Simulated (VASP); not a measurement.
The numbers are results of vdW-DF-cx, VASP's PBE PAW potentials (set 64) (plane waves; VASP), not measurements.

The input files of a VASP run:

File KPOINTS:
```
Automatic mesh
0
Gamma
7 7 7
0 0 0
```

### INCAR
```
SYSTEM = Ag2O
PREC = Accurate; ENCUT = 520; LREAL = .FALSE.
LASPH = .TRUE.
EDIFF = 1E-7; NELM = 100; ALGO = Normal
LMAXMIX = 4
ISMEAR = 1; SIGMA = 0.1
GGA = CX; LUSE_VDW = .TRUE.; AGGAC = 0.0
ISIF = 2
LWAVE = .FALSE.; LCHARG = .FALSE.
```

### POSCAR
```
Ag2O
1
    4.7214963240     0.0000000000     0.0000000000
    0.0000000000     4.7214963240     0.0000000000
    0.0000000000     0.0000000000     4.7214963240
Ag O
4 2
Direct
  0.7500000000   0.2500000000   0.7500000000
  0.2500000000   0.7500000000   0.7500000000
  0.7500000000   0.7500000000   0.2500000000
  0.2500000000   0.2500000000   0.2500000000
  0.0000000000   0.0000000000   0.0000000000
  0.5000000000   0.5000000000   0.5000000000
```

POTCAR, in this order: Ag O (PBE.64 set). Program: vasp_std.

What will the output report for the number of irreducible k-points (NKPTS), largest plane-wave count, number of space-group operations, FFT grid (NGX, NGY, NGZ)?

| Property | Result |
|---|---|
| number of irreducible k-points (NKPTS) | 20 |
| largest plane-wave count | 2897 |
| number of space-group operations | 48 |
| FFT grid (NGX, NGY, NGZ) | 36 × 36 × 36 |

The compound is Ag2O in the cuprite structure. It was relaxed first.
